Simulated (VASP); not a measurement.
# SbPd (Fm-3m) in VASP: further runs, part 2 of 2

VASP 6.6.1. Earlier steps stand in the parts before.

**3. Single point, PBEsol**

This run uses another cell than the first one, of 21.41 Å³/atom.

Input file INCAR:

```
SYSTEM = SbPd
PREC = Accurate
ENCUT = 500
EDIFF = 1E-6
ISMEAR = 0
SIGMA = 0.05
LREAL = .FALSE.
LASPH = .TRUE.
NELM = 120
ALGO = Normal
ISIF = 2
LWAVE = .FALSE.
LCHARG = .FALSE.
GGA = PS
NBANDS = 14
GGA_COMPAT = .FALSE.
```

Input file KPOINTS:

```
regular mesh
0
G
  12 12 12
  0 0 0
```

Input file POSCAR:

```
SbPd
1.0
    0.0000000000      2.7767012551      2.7767012551
    2.7767012551      0.0000000000      2.7767012551
    2.7767012551      2.7767012551      0.0000000000
Pd Sb
1 1
Direct
    0.5000000000      0.5000000000      0.5000000000
    0.0000000000      0.0000000000      0.0000000000
```

Potentials or basis: VASP PAW PBE potentials, release 64 (Pd, Sb).

Run with:

```sh
$ cat potpaw_PBE.64/Pd/POTCAR potpaw_PBE.64/Sb/POTCAR > POTCAR
$ mpirun -np 1 vasp_std > vasp.out
```

OUTCAR:

```text
SYSTEM = SbPd
   PREC = Accurate
   ENCUT = 500
   EDIFF = 1E-6
   ISMEAR = 0
   LREAL = .FALSE.
   LASPH = .TRUE.
   NELM = 120
   ISIF = 2
   GGA = PS

 ion  position               nearest neighbor table
   1  0.500  0.500  0.500-   2 2.78   2 2.78   2 2.78   2 2.78   2 2.78   2 2.78
   2  0.000  0.000  0.000-   1 2.78   1 2.78   1 2.78   1 2.78   1 2.78   1 2.78

  LATTYP: Found a face centered cubic cell.
 ALAT       =     5.5534025102

  Lattice vectors:

 A1 = (   0.0000000000,   2.7767012551,   2.7767012551)
 A2 = (   2.7767012551,   0.0000000000,   2.7767012551)
 A3 = (   2.7767012551,   2.7767012551,   0.0000000000)

Analysis of symmetry for initial positions (statically):
=====================================================================
 Subroutine PRICEL returns:
 Original cell was already a primitive cell.

 Routine SETGRP: Setting up the symmetry group for a
 face centered cubic supercell.

 Subroutine GETGRP returns: Found 48 space group operations
 (whereof 48 operations were pure point group operations)
 out of a pool of 48 trial point group operations.

The static configuration has the point symmetry O_h .

Analysis of symmetry for dynamics (positions and initial velocities):
=====================================================================
 Subroutine PRICEL returns:
 Original cell was already a primitive cell.

 Routine SETGRP: Setting up the symmetry group for a
 face centered cubic supercell.

 Subroutine GETGRP returns: Found 48 space group operations
 (whereof 48 operations were pure point group operations)
 out of a pool of 48 trial point group operations.

The dynamic configuration has the point symmetry O_h .

 Subroutine INISYM returns: Found 48 space group operations
 (whereof 48 operations are pure point group operations),
 and found     1 'primitive' translations

----------------------------------------------------------------------------------------

                                     Primitive cell

  volume of cell :      42.8171

  direct lattice vectors                    reciprocal lattice vectors
     0.000000000  2.776701255  2.776701255    -0.180069786  0.180069786  0.180069786
     2.776701255  0.000000000  2.776701255     0.180069786 -0.180069786  0.180069786
[... 124 lines left out ...]
 number of electron      15.0000001 magnetization

 Free energy of the ion-electron system (eV)
  ---------------------------------------------------
  ext. energy  EPLUGINS =         0.00000000
  ---------------------------------------------------
  free energy    TOTEN  =       -10.99346940 eV

  energy without entropy =      -10.99130401  energy(sigma->0) =      -10.99238671

 E-fermi :   8.3261     XC(G=0): -11.2037

 val. band max:        8.3156905144   @ k =  -0.4167   0.2500   0.0000
 cond. band min:       8.3306269093   @ k =   0.2500   0.1667   0.0833
 fundamental gap:      0.0149363949
 Fermi energy:         8.3261397256

 k-point     1 :       0.0000    0.0000    0.0000
  band No.  band energies     occupation
      1      -3.1317      2.00000
      2       5.3502      2.00000
      3       5.3502      2.00000
      4       5.3502      2.00000
      5       5.3504      2.00000
      6       5.3504      2.00000
      7       9.8998      0.00000
      8       9.8998      0.00000
      9       9.8998      0.00000
     10      14.1105      0.00000
     11      16.6400      0.00000
     12      18.0569      0.00000
     13      18.0569      0.00000
     14      18.0569      0.00000
[... 377 lines left out ...]
      1      -0.8713      2.00000
      2       2.8105      2.00000
      3       4.2519      2.00000
      4       4.2783      2.00000
      5       5.8764      2.00000
      6       5.9062      2.00000
      7       6.5227      2.00000
      8       9.5110      0.00000
      9      11.0688      0.00000
     10      13.1849      0.00000
     11      15.7327      0.00000
     12      15.9615      0.00000
     13      19.2911      0.00000
     14      20.2275      0.00000

 [... further k-points ...]

------------------------ aborting loop because EDIFF is reached ----------------------------------------

  FORCE on cell =-STRESS in cart. coord.  units (eV):
  Direction    XX          YY          ZZ          XY          YZ          ZX
  --------------------------------------------------------------------------------------
  -------------------------------------------------------------------------------------
  Total       -1.3506848     -1.3506848     -1.3506848      0.0000000     -0.0000000      0.0000000
  in kB      -50.5413848    -50.5413848    -50.5413848      0.0000000     -0.0000000      0.0000000
  external PRESSURE =     -50.5413848 kB  Pullay stress =       0.0000000 kB

 VOLUME and BASIS-vectors are now :
 -----------------------------------------------------------------------------
  energy-cutoff  :      500.00
  volume of cell :       42.82
      direct lattice vectors                 reciprocal lattice vectors
     0.000000000  2.776701255  2.776701255    -0.180069786  0.180069786  0.180069786
     2.776701255  0.000000000  2.776701255     0.180069786 -0.180069786  0.180069786
     2.776701255  2.776701255  0.000000000     0.180069786  0.180069786 -0.180069786

 POSITION                                       TOTAL-FORCE (eV/Angst)
 -----------------------------------------------------------------------------------
      2.77670      2.77670      2.77670         0.000000      0.000000      0.000000
      0.00000      0.00000      0.00000        -0.000000     -0.000000     -0.000000
 -----------------------------------------------------------------------------------
    total drift:                                0.000000     -0.000000      0.000000

  FREE ENERGIE OF THE ION-ELECTRON SYSTEM (eV)
  ---------------------------------------------------
  free  energy   TOTEN  =       -10.9934694001 eV

  energy  without entropy=      -10.9913040131  energy(sigma->0) =      -10.99238671
```

OSZICAR:

```text
N       E                     dE             d eps       ncg     rms          rms(c)
DAV:   1     0.623415869077E+02    0.62342E+02   -0.59259E+03  2016   0.855E+02
DAV:   2    -0.951343429232E+01   -0.71855E+02   -0.65558E+02  2256   0.184E+02
DAV:   3    -0.111482448497E+02   -0.16348E+01   -0.16260E+01  2496   0.295E+01
DAV:   4    -0.111597353125E+02   -0.11490E-01   -0.11489E-01  2400   0.267E+00
DAV:   5    -0.111599348813E+02   -0.19957E-03   -0.19957E-03  2604   0.380E-01    0.552E+00
DAV:   6    -0.110443009071E+02    0.11563E+00   -0.81215E-01  2340   0.843E+00    0.271E+00
DAV:   7    -0.110037862544E+02    0.40515E-01   -0.13875E-01  2178   0.368E+00    0.183E+00
DAV:   8    -0.109938014565E+02    0.99848E-02   -0.28455E-02  2364   0.128E+00    0.206E-01
DAV:   9    -0.109936452348E+02    0.15622E-03   -0.52448E-04  2388   0.167E-01    0.187E-01
DAV:  10    -0.109935279810E+02    0.11725E-03   -0.18101E-04  2238   0.944E-02    0.713E-02
DAV:  11    -0.109934692807E+02    0.58700E-04   -0.21314E-04  2292   0.123E-01    0.407E-02
DAV:  12    -0.109934694001E+02   -0.11939E-06   -0.99546E-06  2346   0.235E-02
   1 F= -.10993469E+02 E0= -.10992387E+02  d E =-.216539E-02
```

stdout:

```text
POSCAR found type information on POSCAR PdSb
 POSCAR found :  2 types and       2 ions
 scaLAPACK will be used
 -----------------------------------------------------------------------------
|                                                                             |
|                                                                             |
|     You enforced a specific xc type in the INCAR file but a different       |
|     I HOPE YOU KNOW WHAT YOU ARE DOING!                                     |
|                                                                             |
 -----------------------------------------------------------------------------

 LDA part: xc-table for (Slater+PW92), standard interpolation
 POSCAR, INCAR and KPOINTS ok, starting setup
 FFT: planning ... GRIDC
 FFT: planning ... GRID_SOFT
 FFT: planning ... GRID
 WAVECAR not read
 entering main loop
```

Run time: 38 s. Hardware: 1 thread of Intel Xeon 8481C, shared host; peak memory 0.2 GiB.

Results:

```yaml
Free_energy: -10.9935 eV
Pressure: -5.1 GPa
Band_gap_on_the_k_mesh: zero (an odd number of electrons rules out a gap without spin polarisation)
```

Caveat: the cell stands under tension; the PAW data sets were made with another functional, which shifts forces and pressure a little; spin-orbit coupling is left out, which moves the levels of the heavy elements; an odd number of electrons without spin polarisation forces a metal; a magnetic or distorted state may lie lower.

**4. Single point, PBE+D4**

This run uses another cell than the first one, of 21.41 Å³/atom.

Input file INCAR:

```
ALGO = Normal ; EDIFF = 1E-6
ENCUT = 500 ; GGA = PE
GGA_COMPAT = False ; ISIF = 2
ISMEAR = 0 ; IVDW = 13
LASPH = True ; LCHARG = True
LELF = True ; LREAL = False
LVHAR = True ; LWAVE = False
NBANDS = 14 ; NELM = 120
PREC = Accurate ; SIGMA = 0.05
```

Input file KPOINTS:

```
k-points
0
Gamma
  12 12 12
```

POSCAR is that of step 3.

Run with:

```sh
$ cat potpaw_PBE.64/Pd/POTCAR potpaw_PBE.64/Sb/POTCAR > POTCAR
$ mpirun -np 1 vasp_std > vasp.out
```

Wall time 51 s (1 thread of Intel Xeon 8481C, shared host); peak memory 0.2 GiB.

The run converged. Its results:

```yaml
Free_energy: -10.8911 eV
Pressure: -3.9 GPa
Band_gap_on_the_k_mesh: zero (an odd number of electrons rules out a gap without spin polarisation)
Dispersion_energy_per_atom: -0.525 eV
```

Levels at points of the mesh, in eV from the Fermi level:
| k point | band 4 | band 5 | band 6 | band 7 | band 8 | band 9 | band 10 | band 11 |
| --- | --- | --- | --- | --- | --- | --- | --- | --- |
| (0.00, 0.00, 0.00) | -3.00 | -2.98 | -2.98 | 1.57 | 1.57 | 1.57 | 5.84 | 8.38 |
| (0.50, 0.00, 0.00) | -4.16 | -2.47 | -2.47 | -1.81 | 3.88 | 3.88 | 4.52 | 6.01 |
| (0.50, 0.50, 0.00) | -2.71 | -2.25 | -2.25 | -1.22 | -1.08 | -1.08 | 2.02 | 6.45 |

Caveat: the cell stands under tension; spin-orbit coupling is left out, which moves the levels of the heavy elements; an odd number of electrons without spin polarisation forces a metal; a magnetic or distorted state may lie lower.

**5. Overview**

```csv
level,cell,gap on the mesh (eV),pressure (GPa)
PBE,"a = 3.874 Å, angles 60.0°, 2 atoms",none,4.2
PBEsol,"a = 3.927 Å, angles 60.0°, 2 atoms",none,-5.1
PBE+D4,"a = 3.927 Å, angles 60.0°, 2 atoms",none,-3.9
```

Alike in all rows: task single point; potentials or basis VASP PAW PBE potentials, release 64 (Pd, Sb); no spin polarisation; k mesh 12 × 12 × 12; cutoff (eV) 500; smearing gaussian 0.05 eV.

Caveats: spin-orbit coupling is left out, which moves the levels of the heavy elements; an odd number of electrons without spin polarisation forces a metal; a magnetic or distorted state may lie lower; the cell stands under tension (at least some runs); the cell stands under pressure (at least some runs); the PAW data sets were made with another functional, which shifts forces and pressure a little (at least some runs).

Total energies depend on the potentials used, so only differences within one code and one set of settings carry meaning.
